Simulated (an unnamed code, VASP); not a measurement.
**CuF in two plane-wave programs**

One calculation is typed for both programs; each brings its own data sets. How far apart do they land? The cell is generated by rule, not measured, and may not be a known phase. The cell is taken from a series of runs on this material, whose earlier steps may have relaxed, scaled, displaced or heated it; both programs get it as it stands.

Method: plane waves, with VASP 6.6.1 beside it; r2SCAN, in the unnamed code.

The structure was built from a prototype and need not be the compound's stable phase.

### Step 1. The starting structure

Symmetry: Pmma, No. 51, orthorhombic system. Conventional cell: a = 5.477 Å, b = 2.738 Å, c = 2.738 Å, α = 90.00°, β = 90.00°, γ = 90.00°. Nearest to Cu lie 4 F at 2.14 Å. Nearest to F lie 4 Cu at 2.14 Å. Farther neighbours and most contacts between anions are not listed.

As a file:

```xyz
4
Lattice="2.7385 0.0000 0.0000 0.0000 2.7385 0.0000 0.0000 0.0000 5.4769" Properties=species:S:1:pos:R:3 pbc="T T T"
Cu    0.0000    0.0000    0.0000
Cu    0.0000    0.0000    2.7385
F     1.3692    0.9192    1.3692
F     1.3692    1.8192    4.1077
```

### Step 2. VASP: single point, r2SCAN, pair 1

A single point takes one fixed geometry, so differences don't come from the geometry; what else differs is listed under the comparison.

Lines of VASP's logs that name or quote its potential files are left out.

Input file INCAR:

```
SYSTEM = CuF
PREC = Accurate
ENCUT = 660
EDIFF = 1E-06
NELM = 120
ISMEAR = 1
SIGMA = 0.15
LREAL = .FALSE.
ALGO = Normal
METAGGA = R2SCAN
LASPH = .TRUE.
NBANDS = 24
LORBIT = 11
LWAVE = .FALSE.
LCHARG = .FALSE.
ISIF = 2
GGA_COMPAT = .FALSE.
LMIXTAU = .TRUE.
KPAR = 2
```

Input file POSCAR:

```
CuF
1.0
    2.7384665451      0.0000000000      0.0000000000
    0.0000000000      2.7384665451      0.0000000000
    0.0000000000      0.0000000000      5.4769330902
Cu F
2 2
Direct
    0.0000000000      0.0000000000      0.0000000000
    0.0000000000      0.0000000000      0.5000000000
    0.5000000000      0.3356744577      0.2500000000
    0.5000000000      0.6643255423      0.7500000000
```

Input file KPOINTS:

```
Automatic mesh
0
Gamma
14 14 8
0 0 0
```

The projector-augmented-wave data sets are Cu and F (PBE family, release 64).

Run with:

```console
$ mpirun -np 2 vasp_std
```

Numbers of over 12 decimals in the logs are rounded to 6 here.

Log:

```text
[banner, memory and clock lines left out]
running    2 mpi-ranks, on    1 nodes
 distrk:  each k-point on    1 cores,    2 groups
 distr:  one band on    1 cores,    1 groups

 POSCAR found type information on POSCAR CuF
 POSCAR found :  2 types and       4 ions
|                                                                             |
|               ----> ADVICE to this user running VASP <----                  |
|                                                                             |
|     You enforced a specific xc type in the INCAR file but a different       |
|     [... a line on the potential file left out ...]
|     I HOPE YOU KNOW WHAT YOU ARE DOING!                                     |
|                                                                             |

 LDA part: xc-table for (None), standard interpolation
 POSCAR, INCAR and KPOINTS ok, starting setup
 FFT: planning ... GRIDC
 FFT: planning ... GRID_SOFT
 FFT: planning ... GRID
 WAVECAR not read
 entering main loop
       N       E                     dE             d eps       ncg     rms          rms(c)
DAV:   1     0.351233009545E+03    0.35123E+03   -0.21647E+04 16480   0.294E+03
DAV:   2     0.511504505306E+01   -0.34612E+03   -0.32692E+03 15632   0.495E+02
DAV:   3    -0.398841817452E+02   -0.44999E+02   -0.43523E+02 19888   0.197E+02
DAV:   4    -0.410866690746E+02   -0.12025E+01   -0.11996E+01 18184   0.335E+01
DAV:   5    -0.411023258312E+02   -0.15657E-01   -0.15655E-01 20392   0.340E+00    0.850E+00
DAV:   6    -0.348334957629E+02    0.62688E+01   -0.16490E+01 20288   0.868E+01    0.751E+00
DAV:   7    -0.307394027345E+02    0.40941E+01   -0.33031E+00 20496   0.455E+01    0.263E+00
DAV:   8    -0.314786736994E+02   -0.73927E+00   -0.82638E-01 20648   0.179E+01    0.692E-01
DAV:   9    -0.313667519596E+02    0.11192E+00   -0.29187E-01 17120   0.750E+00    0.102E+00
DAV:  10    -0.316095393170E+02   -0.24279E+00   -0.34892E-01 20656   0.976E+00    0.608E-01
DAV:  11    -0.316085142876E+02    0.10250E-02   -0.78164E-03 22456   0.114E+00    0.500E-01
DAV:  12    -0.316167952729E+02   -0.82810E-02   -0.14423E-02 20368   0.163E+00    0.230E-01
DAV:  13    -0.316178153910E+02   -0.10201E-02   -0.25401E-03 23472   0.756E-01    0.126E-01
DAV:  14    -0.316176427958E+02    0.17260E-03   -0.20366E-04 21992   0.264E-01    0.817E-02
DAV:  15    -0.316175862890E+02    0.56507E-04   -0.56729E-04 20688   0.377E-01    0.168E-02
DAV:  16    -0.316176275987E+02   -0.41310E-04   -0.38368E-05 18040   0.806E-02    0.793E-03
DAV:  17    -0.316176282803E+02   -0.68163E-06   -0.36753E-06 15968   0.159E-02
   1 F= -.31617628E+02 E0= -.31619680E+02  d E =0.615376E-02
```

OUTCAR, selected parts (step 2):

```text
ion  position               nearest neighbor table
   1  0.000  0.000  0.000-   3 2.14   4 2.14   3 2.14   4 2.14   2 2.74   2 2.74
   2  0.000  0.000  0.500-   3 2.14   4 2.14   3 2.14   4 2.14   1 2.74   1 2.74
   3  0.500  0.336  0.250-   1 2.14   2 2.14   1 2.14   2 2.14
   4  0.500  0.664  0.750-   1 2.14   2 2.14   1 2.14   2 2.14

  LATTYP: Found a simple tetragonal cell.
 ALAT       =     2.7384665451
 C/A-ratio  =     2.0000000000

 Subroutine GETGRP returns: Found  8 space group operations
 (whereof  4 operations were pure point group operations)

The static configuration has the point symmetry C_2h.
 The point group associated with its full space group is D_2h.

 Found    320 irreducible k-points:

   k-points           NKPTS =    320   k-points in BZ     NKDIM =    320   number of bands    NBANDS=     24

   dimension x,y,z NGX =    24 NGY =   24 NGZ =   48
   dimension x,y,z NGXF=    48 NGYF=   48 NGZF=   96

   ENCUT  =  660.0 eV  48.51 Ry    6.96 a.u.   5.74  5.74 11.47*2*pi/ulx,y,z

   NELECT =      36.0000    total number of electrons

 k-points in reciprocal lattice and weights: Automatic mesh
   0.00000000  0.00000000  0.00000000       0.001
   0.07142857  0.00000000  0.00000000       0.001
   0.00000000  0.07142857  0.00000000       0.001
   0.14285714  0.00000000  0.00000000       0.001
   0.00000000  0.14285714  0.00000000       0.001
   0.21428571  0.00000000  0.00000000       0.001
   0.00000000  0.21428571  0.00000000       0.001
   0.28571429  0.00000000  0.00000000       0.001
   0.00000000  0.28571429  0.00000000       0.001
[...]
-0.42857143  0.50000000  0.50000000       0.001
   0.50000000  0.50000000  0.50000000       0.001

 average (electrostatic) potential at core
       1 -69.8674       2 -69.8674       3 -79.8004       4 -79.8004

 E-fermi :   5.3020

 k-point     1 :       0.0000    0.0000    0.0000
  band No.  band energies     occupation
    ...
     15       4.5408      2.00000
     16       4.5740      2.00000
     17       4.7086      2.00000
     18       4.9220      2.00199
     19       5.2718      1.33296
     20       9.6580      0.00000
     21      10.5039      0.00000
     22      19.8320      0.00000
     23      20.9235      0.00000
     24      21.4352      0.00000

 k-point     2 :       0.0714    0.0000    0.0000
  band No.  band energies     occupation
    ...
     15       4.5211      2.00000
     16       4.6092      2.00000
     17       4.7047      2.00000
     18       5.0192      2.02274
     19       5.2114      1.84343
     20       9.8770      0.00000
     21      10.4776      0.00000
     22      19.9612      0.00000
     23      20.0440      0.00000
     24      21.5659      0.00000

 k-point     3 :       0.0000    0.0714    0.0000
  band No.  band energies     occupation
    ...
     15       4.5291      2.00000
     16       4.5653      2.00000
     17       4.7091      2.00000
     18       4.9143      2.00157
     19       5.2655      1.39828
     20       9.8748      0.00000
     21      10.5011      0.00000
     22      19.2889      0.00000
     23      20.8248      0.00000
     24      20.9806      0.00000

  Total        2.0863107      1.2713888      1.8583644      0.0000000      0.0000000      0.0000000
  in kB       81.3836651     49.5948577     72.4918428      0.0000000      0.0000000      0.0000000
  external PRESSURE =      67.8234552 kB  Pullay stress =       0.0000000 kB

  energy-cutoff  :      660.00
  volume of cell :       41.07
      direct lattice vectors                 reciprocal lattice vectors
     2.738466545  0.000000000  0.000000000     0.365167872  0.000000000  0.000000000
     0.000000000  2.738466545  0.000000000     0.000000000  0.365167872  0.000000000
     0.000000000  0.000000000  5.476933090     0.000000000  0.000000000  0.182583936

 POSITION                                       TOTAL-FORCE (eV/Angst)
 -----------------------------------------------------------------------------------
      0.00000      0.00000      0.00000         0.000000     -0.000000      0.000000
      0.00000      0.00000      2.73847         0.000000     -0.000000      0.000000
      1.36923      0.91923      1.36923         0.000000      0.005427     -0.000000
      1.36923      1.81923      4.10770         0.000000     -0.005427      0.000000
 -----------------------------------------------------------------------------------
    total drift:                                0.000000     -0.000000      0.000000

  FREE ENERGIE OF THE ION-ELECTRON SYSTEM (eV)
  ---------------------------------------------------
  free  energy   TOTEN  =       -31.6176282803 eV

  energy  without entropy=      -31.6237820372  energy(sigma->0) =      -31.61967953

 total charge
# of ion       s       p       d       tot
------------------------------------------
    1        0.230   0.183   9.447   9.860
    2        0.230   0.183   9.447   9.860
    3        1.748   4.336   0.000   6.084
    4        1.748   4.336   0.000   6.084
--------------------------------------------------
tot          3.956   9.037  18.895  31.888

[... 3 further parts left out ...]
```

This run has no spin polarisation, so a moment on Cu, if there is one, isn't seen. Oxides and halides of Cu are often magnetic insulators, and a metal at this level, without U or exact exchange, may be an artefact.

### Step 3. The unnamed code: single point, r2SCAN, pair 1

The unnamed code runs on its default PAW (the set named soft_2) files.

The same cell, functional, mesh and smearing now go to the unnamed code, which takes its cutoff from its data sets.

Input file input.yaml:

```yaml
crystal:
  lattice:
    - [2.7384665451, 0.0, 0.0]
    - [0.0, 2.7384665451, 0.0]
    - [0.0, 0.0, 5.4769330902]
  atoms:
    - { symbol: Cu, position: [0.0, 0.0, 0.0] }
    - { symbol: Cu, position: [0.0, 0.0, 0.5] }
    - { symbol: F, position: [0.5, 0.3356744577, 0.25] }
    - { symbol: F, position: [0.5, 0.6643255423, 0.75] }
kpoints:
  mp_grid: { grid: [14, 14, 8] }
hamiltonian:
  xc: r2scan
scf:
  occupations: { method: methfessel_paxton, width: 0.15 }
output:
  forces: true
  stress: true
  eigenvalues: true
```

Run with:

```console
$ dft run input.yaml --threads 4 --pin off --max-ram 7168MiB --backend cpu --events-out ev --progress --plain --runs-dir out
```

Log:

```text
Engine: dft, aarch64-unknown-linux-gnu
Pseudopotentials: kind: paw
Pseudopotential: Cu, paw, valence charge 19, recommended cutoff 500 eV (meta_gga), Cu.paw
Pseudopotential: F, paw, valence charge 7, recommended cutoff 500 eV (meta_gga), F.paw
Functional definition: r2SCAN
  parameter k0 = 0.174
  parameter k1 = 0.065
  parameter a1 = 4.9479
  exchange = r2scan_x(k0 = k0, k1 = k1, a1 = a1)
  correlation = r2scan_c
Crystal: 4 atoms, lattice volume = 41.073 Å³
Basis set: ecut = 500 eV, 983 PW (Γ), exchange–correlation on 80×80×160 points (64 copies of the dense FFT grid, shifted against one another)
Bands: 32, of which v1, the nominal top of the filled ones, is band 26 counted from 1 (25 counted from 0)
Symmetry: 8 space group operations
Space group: Pmma (ITA 51), of the structure as read, at distance tolerance 3.5e-5 Å
k-points: 320 of 1568
Non-local potential: Cu, projectors of the file, l = 0: 3, l = 1: 2, l = 2: 3, l = 3: 1
Non-local potential: F, projectors of the file, l = 0: 2, l = 1: 2, l = 2: 1
PAW form: soft (Blöchl's): semilocal exchange-correlation on the pseudo side does not see the compensation charge
PAW frozen core: Cu, regenerated for the run's functional (the file was generated under x = pbe(κ = 0.804, μ = 0.219515), c = pbe(β = 0.066725))
PAW frozen core: F, regenerated for the run's functional (the file was generated under x = pbe(κ = 0.804, μ = 0.219515), c = pbe(β = 0.066725))
PAW one-centre angular grid: Cu, 590 points (default); XC on 160 Gauss nodes
PAW one-centre angular grid: F, 302 points (default); XC on 160 Gauss nodes
Initial density: superposition of atomic densities (neutral atoms: chi_scale 0, normalization atom), corrected by the library's trained network
Initial wavefunctions: pseudopotential atomic-orbital guess
Functional: x = r2scan, c = r2scan; τ floored in thin density (d = 2e-4 eV/Å³)
SCF iter   1: F=—  HF=-14879.953868 eV  |F-HF|=—  |Δ(HF+E_count)|=         —  Δρ=4.30e-2  dr2=4.22e-1  dr2_τ=4.37e-2  ethr=1.77e-3  ⟨swp⟩=4.8  Hψ=34933  notcnv=0  defer=4
preconditioner: auto → Kerker (q_TF=auto, 2.838 Å⁻¹)  [metal: Δε(μ)=0.004 eV  Ē_g=14.187 eV  σ=0.150 eV  W_gap=0.02  n_scr=16 (ndim 8)  ℏωp=34.8 eV  f_vac=0.000  D(μ)=1.06/eV (n_scr^D=2)]
SCF iter   2: F=—  HF=-14879.926658 eV  |F-HF|=—  |Δ(HF+E_count)|=   2.72e-2  S|Δr|=    0.00e0  Δρ=1.13e-2  dr2=2.44e-2  dr2_τ=6.22e-3  ethr=8.11e-4  ⟨swp⟩=2.0  Hψ=17468  notcnv=0  defer=452
SCF iter   3: F=—  HF=-14879.903916 eV  |F-HF|=—  |Δ(HF+E_count)|=   2.27e-2  S|Δr|=    0.00e0  Δρ=1.21e-2  dr2=3.90e-2  dr2_τ=6.53e-4  ethr=4.69e-5  ⟨swp⟩=2.0  Hψ=19531  notcnv=0  defer=452
SCF iter   4: F=—  HF=-14879.896129 eV  |F-HF|=—  |Δ(HF+E_count)|=   7.79e-3  S|Δr|=    0.00e0  Δρ=4.01e-3  dr2=5.12e-3  dr2_τ=2.17e-4  ethr=4.69e-5  ⟨swp⟩=1.0  Hψ=12804  notcnv=0  defer=448
SCF iter   5: F=—  HF=-14879.895471 eV  |F-HF|=—  |Δ(HF+E_count)|=   6.58e-4  S|Δr|=    0.00e0  Δρ=9.93e-4  dr2=2.21e-4  dr2_τ=3.48e-5  ethr=9.84e-6  ⟨swp⟩=2.1  Hψ=12956  notcnv=0  defer=448
SCF iter   6: F=—  HF=-14879.895617 eV  |F-HF|=—  |Δ(HF+E_count)|=   1.46e-4  S|Δr|=    0.00e0  Δρ=3.74e-4  dr2=5.32e-5  dr2_τ=1.76e-6  ethr=4.25e-7  ⟨swp⟩=2.0  Hψ=13145  notcnv=0  defer=448
SCF iter   7: F=—  HF=-14879.895601 eV  |F-HF|=—  |Δ(HF+E_count)|=   1.67e-5  S|Δr|=    0.00e0  Δρ=1.07e-4  dr2=2.71e-6  dr2_τ=2.47e-7  ethr=1.02e-7  ⟨swp⟩=2.7  Hψ=15482  notcnv=0  defer=448
SCF iter   8: F=—  HF=-14879.895601 eV  |F-HF|=—  |Δ(HF+E_count)|=   1.62e-7  S|Δr|=    0.00e0  Δρ=1.87e-5  dr2=1.44e-7  dr2_τ=9.30e-9  ethr=5.22e-9  ⟨swp⟩=1.2  Hψ=11007  notcnv=0  defer=448
SCF iter   9: F=-14879.895601 eV  HF=-14879.895601 eV  |F-HF|=2.09e-10  |Δ(HF+E_count)|=   3.05e-8  S|Δr|=    0.00e0  Δρ=4.24e-6  dr2=7.01e-9  dr2_τ=5.88e-10  ethr=1.92e-10  ⟨swp⟩=7.9  Hψ=37726  notcnv=0
SCF 1 converged in 9 iterations: F = -14879.895601 eV  dr2 = 7.01e-9
  greatest PAW one-centre occupation: 1.001 electrons in one spin orbital (limit 2), on the Cu atom at site 1 (counted from 0), in its partial waves of l = 1
SCF converged after 9 iterations
Stability not checked: this state was not tested for a lower state beside it, because cold or Methfessel-Paxton smearing, or corrected tetrahedra, fill the levels in a way that the test cannot read (fill_not_monotonic; see scf.lower_state_search)
Free energy (F): -14879.895601 eV
Harris-Foulkes:  -14879.895601 eV  (|F-HF|=2.09e-10)
Internal energy: -14879.901794 eV  (E = F + TS)
E sigma→0 (E₀):  -14879.897149 eV
Entropy (-TS):   0.006193 eV (1.548 meV/atom)
Fermi energy:    11.747803 eV
--- Per-component energies (eV) ---
  E_band       = -901.186707
  E_kinetic    = 1018.588977
  E_local      = -9912.723134  (includes V_loc(G=0)·N_el)
  E_nonlocal   = 985.874268
  E_hartree    = 4321.553355
  E_xc         = -319.810122
  E_vxc        = -470.132429  (∫ρ·V_xc dr)
  E_paw        = -3803.889567  (= ΣΔE_a)
  E_vpaw       = -1198.533249  (= ΣTr[D̂ρ^β])
  E_aug_tail   = 0.002417  (compensation charges beyond the density's cutoff)
  E_vtau       = 32.633704  (kinetic-family band-sum trace: ∫τ·v_τ [+ j·A + Jᵃ·Aᵃ] dr)
  E_ewald      = -7168.832988
  E_core_change = -0.664999  (= ΣΔE_core)
  E_smearing   = 0.006193  (= −TS)
  E_closure    = 0.000000  (closes the sum)
  Σ components = -14879.895601   (vs F -14879.895601, Δ=0.00e0)
--- Forces (eV/Å), atoms counted from 1 ---
  atom   1  Cu     0.00000000     0.00000000    -0.00000000
  atom   2  Cu     0.00000000     0.00000000     0.00000000
  atom   3  F      0.00000000    -0.03026173     0.00000000
  atom   4  F      0.00000000     0.03026173     0.00000000
  max |Σ_I F_I| component: 6.94e-18 eV/Å
--- Stress (GPa, compression-positive) ---
        7.726267       0.000000       0.000000
        0.000000       4.992085       0.000000
        0.000000       0.000000       6.811805
  P = ⅓ Tr σ = 6.5101 GPa (65.101 kbar)
--- Band table (eV; the first three rows and the last of 320) ---
  k-point 0: bands = [... 22 lower, 10.9828, 11.0227, 11.1499, 11.3766, 11.7162, 16.1307, 16.9631, 26.3063, ... 2 higher]
  k-point 1: bands = [... 22 lower, 10.9799, 11.0479, 11.0945, 11.4433, 11.6899, 15.3953, 17.7899, 26.2308, ... 2 higher]
  k-point 2: bands = [... 22 lower, 10.9473, 10.9681, 11.1234, 11.6150, 11.6758, 14.4478, 19.0071, 24.6874, ... 2 higher]
  k-point 319: bands = [... 22 lower, 11.3655, 11.3655, 11.5259, 11.5259, 16.9898, 16.9898, 20.5742, 20.5742, ... 2 higher]
```

Elapsed: 11 s, on 4 threads of Arm Neoverse V1, shared host.

Reading the cycles: dr2 is the Hartree energy of the density residual (eV), the measure of convergence; HF is the Harris–Foulkes estimate of the energy, which meets the free energy F at convergence.

The run ends at a pressure of 6.51 GPa, with forces up to 0.030 eV/Å.

### Step 4. Differences

Known differences besides the potentials themselves: VASP keeps PBE cores, the unnamed code makes them for the functional; the data sets hold 52 valence electrons in the unnamed code (on its default PAW (the set named soft_2) files) and 36 in VASP; the cutoff is 500 eV in the unnamed code and 660 eV in VASP. Total energies have different zeros and are not compared.

Both answers:

| quantity | unnamed code | VASP | difference |
| --- | --- | --- | --- |
| pressure (GPa) | 6.51 | 6.78 | -0.27 |

The largest component of a force difference here is 36 meV/Å.

### Step 5. What the set-up changes

Further runs change the set-up of one program: the unnamed code's method, potentials or start, or VASP's data sets, cutoff or form of LDA. The table gives the unnamed code less VASP for each quantity, since a change that brings one quantity closer may part another.

| run | r.m.s. force difference (meV/Å) | pressure (GPa) |
| --- | --- | --- |
| as above | 15 | -0.27 |
| VASP with the data sets Cu_sv_GW and F and a cutoff of 770 eV | 2.8 | 2.1 |

(Part 1 of 2 ends here.)

[Lines on the potential files, build, host, timing and source positions are cut from VASP's logs without a mark.]

[Logs are printed without paths, hosts, clocks, repeated set-up lines and the standing remarks that a program may print on its own settings, such as how far it seeks lower states.]

[Hosts, paths, dates, database ids (printed as entryN), source tags and the programs' standing remarks are cut or masked in the printed files.]

[VASP runs that did not converge can be left out without a line of their own.]
